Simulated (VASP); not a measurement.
Method: PBE GGA, VASP's PBE PAW potentials (set 64) (plane waves; VASP).

The input files of a VASP run:

**INCAR**
```
# general
SYSTEM   =  AuAl2(110) slab
PREC     =  Normal
ENCUT    =  400
LREAL    =  Auto
LASPH    =  T

# electronic loop
EDIFF    =  1E-5
NELM     =  100
NELMIN   =  4
ALGO     =  Normal
LMAXMIX  =  6

# smearing
ISMEAR   =  1
SIGMA    =  0.1

# functional
GGA      =  PE

# ions
IBRION   =  2
NSW      =  50
ISIF     =  2
EDIFFG   =  -0.03

# output
LWAVE    =  T
LCHARG   =  F

# other
LDIPOL   =  T
IDIPOL   =  3
DIPOL    =  0.5 0.5 0.5
```

### KPOINTS
```
Automatic mesh
0
G
7 5 1
```

File POSCAR:
```
AuAl2(110) slab
1
    4.2825520716    -0.0000000000    -0.0000000000
   -0.0000000000     6.0564427746     0.0000000000
    0.0000000000     0.0000000000    27.9887621419
Al Au
12 6
Direct
  0.5000000000   0.2500000000   0.3087380000
  0.0000000000   0.2500000000   0.3852430000
  0.0000000000   0.7500000000   0.3852430000
  0.5000000000   0.7500000000   0.3087380000
  0.5000000000   0.2500000000   0.4617480000
  0.0000000000   0.2500000000   0.5382520000
  0.0000000000   0.7500000000   0.5382520000
  0.5000000000   0.7500000000   0.4617480000
  0.5000000000   0.2500000000   0.6147570000
  0.0000000000   0.2500000000   0.6912620000
  0.0000000000   0.7500000000   0.6912620000
  0.5000000000   0.7500000000   0.6147570000
  0.0000000000   0.0000000000   0.3087380000
  0.5000000000   0.5000000000   0.3852430000
  0.0000000000   0.0000000000   0.4617480000
  0.5000000000   0.5000000000   0.5382520000
  0.0000000000   0.0000000000   0.6147570000
  0.5000000000   0.5000000000   0.6912620000
```

POTCAR, in this order: Al Au (PBE.64 set). Program: vasp_std.

The resulting files:

### OUTCAR
```
 ion  position               nearest neighbor table
   1  0.500  0.250  0.309-  13 2.62  13 2.62  14 2.62   4 3.03   4 3.03   2 3.03   2 3.03
   2  0.000  0.250  0.385-  14 2.62  14 2.62  15 2.62  13 2.62   3 3.03   3 3.03   5 3.03   5 3.03
                             1 3.03   1 3.03
   3  0.000  0.750  0.385-  14 2.62  14 2.62  15 2.62  13 2.62   2 3.03   2 3.03   8 3.03   8 3.03
                             4 3.03   4 3.03
   4  0.500  0.750  0.309-  13 2.62  13 2.62  14 2.62   1 3.03   1 3.03   3 3.03   3 3.03
   5  0.500  0.250  0.462-  16 2.62  15 2.62  15 2.62  14 2.62   6 3.03   6 3.03   8 3.03   8 3.03
                             2 3.03   2 3.03
   6  0.000  0.250  0.538-  15 2.62  16 2.62  16 2.62  17 2.62   5 3.03   5 3.03   7 3.03   7 3.03
                             9 3.03   9 3.03
   7  0.000  0.750  0.538-  15 2.62  16 2.62  16 2.62  17 2.62   8 3.03   8 3.03   6 3.03   6 3.03
                            12 3.03  12 3.03
   8  0.500  0.750  0.462-  16 2.62  15 2.62  15 2.62  14 2.62   7 3.03   7 3.03   5 3.03   5 3.03
                             3 3.03   3 3.03
   9  0.500  0.250  0.615-  17 2.62  17 2.62  16 2.62  18 2.62  12 3.03  12 3.03   6 3.03   6 3.03
                            10 3.03  10 3.03
  10  0.000  0.250  0.691-  18 2.62  18 2.62  17 2.62  11 3.03  11 3.03   9 3.03   9 3.03
  11  0.000  0.750  0.691-  18 2.62  18 2.62  17 2.62  10 3.03  10 3.03  12 3.03  12 3.03
  12  0.500  0.750  0.615-  17 2.62  17 2.62  16 2.62  18 2.62   9 3.03   9 3.03   7 3.03   7 3.03
                            11 3.03  11 3.03
  13  0.000  0.000  0.309-   1 2.62   4 2.62   1 2.62   4 2.62   3 2.62   2 2.62
  14  0.500  0.500  0.385-   2 2.62   3 2.62   2 2.62   3 2.62   5 2.62   8 2.62   1 2.62   4 2.62
  LATTYP: Found a simple orthorhombic cell.
 ALAT       =     4.2825520716
...
```

File OSZICAR:
```
       N       E                     dE             d eps       ncg     rms          rms(c)
DAV:   1     0.527377796043E+03    0.52738E+03   -0.33576E+04  1464   0.108E+03
DAV:   2    -0.278772919726E+02   -0.55526E+03   -0.53266E+03  1881   0.218E+02
DAV:   3    -0.739028687681E+02   -0.46026E+02   -0.45084E+02  1776   0.601E+01
DAV:   4    -0.754860520674E+02   -0.15832E+01   -0.15744E+01  1928   0.116E+01
DAV:   5    -0.755383338679E+02   -0.52282E-01   -0.52226E-01  2030   0.217E+00    0.206E+01
DAV:   6    -0.690356798533E+02    0.65027E+01   -0.48767E+01  1654   0.325E+01    0.938E+00
DAV:   7    -0.686368445574E+02    0.39884E+00   -0.37235E+00  1654   0.106E+01    0.504E+00
DAV:   8    -0.685472616548E+02    0.89583E-01   -0.12533E+00  1610   0.502E+00    0.137E+00
DAV:   9    -0.684572420653E+02    0.90020E-01   -0.47856E-01  1634   0.384E+00    0.767E-01
DAV:  10    -0.684567034433E+02    0.53862E-03   -0.11169E-01  1787   0.170E+00    0.697E-01
DAV:  11    -0.684570465847E+02   -0.34314E-03   -0.82848E-03  1867   0.307E-01    0.675E-01
DAV:  12    -0.684561314777E+02    0.91511E-03   -0.19036E-03  1808   0.289E-01    0.558E-01
DAV:  13    -0.684548069179E+02    0.13246E-02   -0.12273E-02  1606   0.471E-01    0.327E-01
DAV:  14    -0.684547200686E+02    0.86849E-04   -0.15278E-03  1728   0.215E-01    0.166E-01
DAV:  15    -0.684546836110E+02    0.36458E-04   -0.15216E-04  1827   0.512E-02    0.150E-01
DAV:  16    -0.684546282780E+02    0.55333E-04   -0.45853E-04  1611   0.111E-01    0.590E-02
DAV:  17    -0.684547700977E+02   -0.14182E-03   -0.44984E-04  1643   0.111E-01    0.304E-02
DAV:  18    -0.684548903054E+02   -0.12021E-03   -0.42958E-05  1300   0.230E-02    0.324E-02
DAV:  19    -0.684549588120E+02   -0.68507E-04   -0.21606E-05  1100   0.208E-02    0.224E-02
DAV:  20    -0.684549921498E+02   -0.33338E-04   -0.34331E-05  1343   0.291E-02    0.105E-02
DAV:  21    -0.684550127624E+02   -0.20613E-04   -0.57838E-06  1029   0.113E-02    0.600E-03
DAV:  22    -0.684550158277E+02   -0.30653E-05   -0.11613E-06   882   0.505E-03
   1 F= -.68455016E+02 E0= -.68454096E+02  d E =-.684550E+02
       N       E                     dE             d eps       ncg     rms          rms(c)
DAV:   1    -0.684594169890E+02   -0.44042E-02   -0.10024E+00  1494   0.310E+00    0.905E-02
DAV:   2    -0.684604610820E+02   -0.10441E-02   -0.11809E-02  1760   0.487E-01    0.783E-02
DAV:   3    -0.684603820142E+02    0.79068E-04   -0.40715E-04  1769   0.835E-02    0.574E-02
DAV:   4    -0.684603072971E+02    0.74717E-04   -0.26255E-04  1651   0.649E-02    0.154E-02
DAV:   5    -0.684603033375E+02    0.39596E-05   -0.55811E-05  1382   0.379E-02
   2 F= -.68460303E+02 E0= -.68459533E+02  d E =-.528751E-02
       N       E                     dE             d eps       ncg     rms          rms(c)
DAV:   1    -0.684604361504E+02   -0.12885E-03   -0.53823E+00  1474   0.718E+00    0.210E-01
DAV:   2    -0.684661201516E+02   -0.56840E-02   -0.63896E-02  1760   0.113E+00    0.180E-01
DAV:   3    -0.684656932551E+02    0.42690E-03   -0.22153E-03  1777   0.195E-01    0.132E-01
DAV:   4    -0.684652713054E+02    0.42195E-03   -0.13871E-03  1659   0.148E-01    0.347E-02
DAV:   5    -0.684652421146E+02    0.29191E-04   -0.30162E-04  1651   0.866E-02    0.178E-02
DAV:   6    -0.684652393295E+02    0.27851E-05   -0.42794E-05  1473   0.284E-02
   3 F= -.68465239E+02 E0= -.68464853E+02  d E =-.102235E-01
       N       E                     dE             d eps       ncg     rms          rms(c)
DAV:   1    -0.684676512329E+02   -0.24091E-02   -0.26872E-01  1489   0.172E+00    0.776E-02
DAV:   2    -0.684678952239E+02   -0.24399E-03   -0.39071E-03  1736   0.281E-01    0.539E-02
DAV:   3    -0.684678534256E+02    0.41798E-04   -0.20137E-04  1787   0.817E-02    0.303E-02
DAV:   4    -0.684678420334E+02    0.11392E-04   -0.10196E-04  1670   0.386E-02    0.987E-03
DAV:   5    -0.684678410335E+02    0.99997E-06   -0.18535E-05  1139   0.168E-02
   4 F= -.68467841E+02 E0= -.68467519E+02  d E =-.260170E-02
       N       E                     dE             d eps       ncg     rms          rms(c)
DAV:   1    -0.684692043405E+02   -0.13623E-02   -0.10674E+00  1464   0.343E+00    0.152E-01
DAV:   2    -0.684702042576E+02   -0.99992E-03   -0.15268E-02  1736   0.551E-01    0.107E-01
DAV:   3    -0.684700380316E+02    0.16623E-03   -0.74392E-04  1811   0.152E-01    0.593E-02
DAV:   4    -0.684699971028E+02    0.40929E-04   -0.34981E-04  1670   0.735E-02    0.197E-02
DAV:   5    -0.684699920554E+02    0.50474E-05   -0.69545E-05  1379   0.334E-02
   5 F= -.68469992E+02 E0= -.68469666E+02  d E =-.475273E-02
```

OUTCAR:
```
------------------------ aborting loop because EDIFF is reached ----------------------------------------
  FORCE on cell =-STRESS in cart. coord.  units (eV):
  Direction    XX          YY          ZZ          XY          YZ          ZX
  --------------------------------------------------------------------------------------
  Total       -5.7047015     -3.9788309      0.2245743      0.0000000      0.0000000      0.0000000
  in kB      -12.5904005     -8.7813666      0.4956405      0.0000000      0.0000000      0.0000000
  external PRESSURE =      -6.9587089 kB  Pullay stress =       0.0000000 kB
  volume of cell :      725.95
      direct lattice vectors                 reciprocal lattice vectors
     4.282552072  0.000000000  0.000000000     0.233505625  0.000000000  0.000000000
     0.000000000  6.056442775  0.000000000     0.000000000  0.165113423  0.000000000
     0.000000000  0.000000000 27.988762142     0.000000000  0.000000000  0.035728625
 POSITION                                       TOTAL-FORCE (eV/Angst)
 -----------------------------------------------------------------------------------
      2.14128      1.54074      8.61720        -0.000000      0.011978      0.000169
      0.00000      1.51519     10.78332         0.000000      0.008034     -0.012659
      0.00000      4.54126     10.78332        -0.000000     -0.008034     -0.012659
      2.14128      4.51570      8.61720        -0.000000     -0.011978      0.000169
      2.14128      1.51350     12.93736        -0.000000     -0.001365     -0.009511
      0.00000      1.51472     15.05140        -0.000000      0.001365      0.009511
      0.00000      4.54172     15.05140        -0.000000     -0.001365      0.009511
      2.14128      4.54294     12.93736        -0.000000      0.001365     -0.009511
      2.14128      1.51303     17.20544        -0.000000     -0.008034      0.012659
      0.00000      1.48748     19.37156        -0.000000     -0.011978     -0.000169
      0.00000      4.56896     19.37156         0.000000      0.011978     -0.000169
      2.14128      4.54341     17.20544         0.000000      0.008034      0.012659
      0.00000      0.00000      8.67132        -0.000000     -0.000000     -0.019260
      2.14128      3.02822     10.80731        -0.000000     -0.000000      0.007735
      0.00000      0.00000     12.91668        -0.000000     -0.000000      0.009286
      2.14128      3.02822     15.07208        -0.000000     -0.000000     -0.009286
      0.00000      0.00000     17.18146        -0.000000     -0.000000     -0.007735
      2.14128      3.02822     19.31744        -0.000000     -0.000000      0.019260
 -----------------------------------------------------------------------------------
    total drift:                                0.000000     -0.000000      0.000000
  FREE ENERGIE OF THE ION-ELECTRON SYSTEM (eV)
  ---------------------------------------------------
  free  energy   TOTEN  =       -68.4699920554 eV

  energy  without entropy=      -68.4690153208  energy(sigma->0) =      -68.46966648

 reached required accuracy - stopping structural energy minimisation
```
(Selected blocks of OUTCAR.)

File CONTCAR:
```
AuAl2(110) slab
   1.00000000000000
     4.2825520715999996    0.0000000000000000    0.0000000000000000
     0.0000000000000000    6.0564427745999998    0.0000000000000000
     0.0000000000000000    0.0000000000000000   27.9887621419000006
  Al              Au
    12     6
Direct
     0.5000000000000000    0.2543971394563081    0.3078807539404202
     0.0000000000000000    0.2501776836640902    0.3852732376908631
     0.0000000000000000    0.7498223163359099    0.3852732376908631
     0.5000000000000000    0.7456028605436920    0.3078807539404202
     0.5000000000000000    0.2498989979740339    0.4622341130726441
     0.0000000000000000    0.2501010020259660    0.5377658869273559
     0.0000000000000000    0.7498989979740339    0.5377658869273559
     0.5000000000000000    0.7501010020259661    0.4622341130726441
     0.5000000000000000    0.2498223163359098    0.6147267623091369
     0.0000000000000000    0.2456028605436919    0.6921192460595799
     0.0000000000000000    0.7543971394563080    0.6921192460595799
     0.5000000000000000    0.7501776836640901    0.6147267623091369
     0.0000000000000000    0.0000000000000000    0.3098144429242271
     0.5000000000000000    0.5000000000000000    0.3861301874883593
     0.0000000000000000    0.0000000000000000    0.4614951663678826
     0.5000000000000000    0.5000000000000000    0.5385048336321173
     0.0000000000000000    0.0000000000000000    0.6138698125116407
     0.5000000000000000    0.5000000000000000    0.6901855570757729
```

The cell is a thin slab with vacuum, built from AuAl2 (fluorite): (110) face.
